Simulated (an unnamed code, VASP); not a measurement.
# TaAl5: VASP beside the unnamed code

File INCAR:

```
SYSTEM = TaAl5
PREC = Accurate
ENCUT = 600
EDIFF = 1E-7
ISMEAR = 0
SIGMA = 0.1
LREAL = .FALSE.
LASPH = .TRUE.
NELM = 60
ALGO = Normal
ISIF = 3
LWAVE = .FALSE.
LCHARG = .FALSE.
GGA = PE
IBRION = 2
NSW = 90
EDIFFG = -0.04
```

The input KPOINTS:

```
Automatic mesh
0
G
  4 4 4
  0 0 0
```

POSCAR

```
TaAl5
1.0
    4.5923713000      0.0000000000      0.0000000000
    0.0000000000      4.5923713000      0.0000000000
    0.0000000000      0.0000000000      4.5923713000
Ta Al
1 5
Direct
    0.5000000000      0.5000000000      0.5000000000
    0.2469783000      0.2469783000      0.2469783000
    0.7530217000      0.7530217000      0.2469783000
    0.7530217000      0.2469783000      0.7530217000
    0.2469783000      0.7530217000      0.7530217000
    0.0000000000      0.0000000000      0.0000000000
```

Input for the unnamed code:

```yaml
crystal:
  lattice:
    - [4.5923713, 0.0, 0.0]
    - [0.0, 4.5923713, 0.0]
    - [0.0, 0.0, 4.5923713]
  atoms:
    - { symbol: Ta, position: [0.5, 0.5, 0.5] }
    - { symbol: Al, position: [0.2469783, 0.2469783, 0.2469783] }
    - { symbol: Al, position: [0.7530217, 0.7530217, 0.2469783] }
    - { symbol: Al, position: [0.7530217, 0.2469783, 0.7530217] }
    - { symbol: Al, position: [0.2469783, 0.7530217, 0.7530217] }
    - { symbol: Al, position: [0.0, 0.0, 0.0] }
basis:
  ecutwfc: 420
kpoints:
  mp_grid: { grid: [4, 4, 4] }
hamiltonian:
  xc: pbe
scf:
  occupations: { method: gaussian, width: 0.1 }
  lower_state_search: "off"
output:
  forces: true
  stress: true
  eigenvalues: true
relax:
  adjacent_minimum: "off"
  f_tol: 0.04
  max_steps: 70
  cell: { stress_tol: 0.4 }
```

Alike in both runs: task relaxation of cell and atoms; functional PBE; k mesh 4 × 4 × 4; occupations gaussian, width 0.1 eV; no spin polarisation.

|  | VASP | unnamed code |
| --- | --- | --- |
| version | VASP 6.6.1 | unnamed code |
| potentials or method | VASP PAW PBE potentials, release 64 (Ta_pv, Al) | scalar-relativistic, plane waves, PAW |
| plane-wave cutoff (eV) | 600 | 420 |
| valence electrons in the cell | 26 | 28 |

|  | VASP | unnamed code | unnamed code less VASP |
| --- | --- | --- | --- |
| gap on the k mesh at the Fermi level, each at its own relaxed structure (eV) | none | none | - |
| relaxed volume (Å³/atom) | 33.53 | 33.54 | +0.013 |
| relaxed cell length with the largest relative difference (Å) | 5.859 | 5.860 | +0.0008 |
| energy change over the relaxation (meV/atom) | -2704 | -2701 | +2.9 |

A gap of «none» marks a metal or a gap that the smearing closes. The two sets of potentials don't hold the same shells in valence.

Caveats: the volume moved by over 15 % (VASP). Spin-orbit coupling is left out, which matters for the levels of Ta.

Time and hardware:

- unnamed code: 48 s of wall time on 1 thread of an Intel Xeon at 2.5 GHz (Skylake/Cascade Lake), started by `dft run input.yaml --threads 1 --pin off --max-ram 2560MiB --backend cpu --events-out ev --progress --plain --runs-dir out`.

Each time is that of a single run on a shared host, so it is rough. The unnamed code's time covers its whole relaxation, of 10 steps. The unnamed code was a development build.
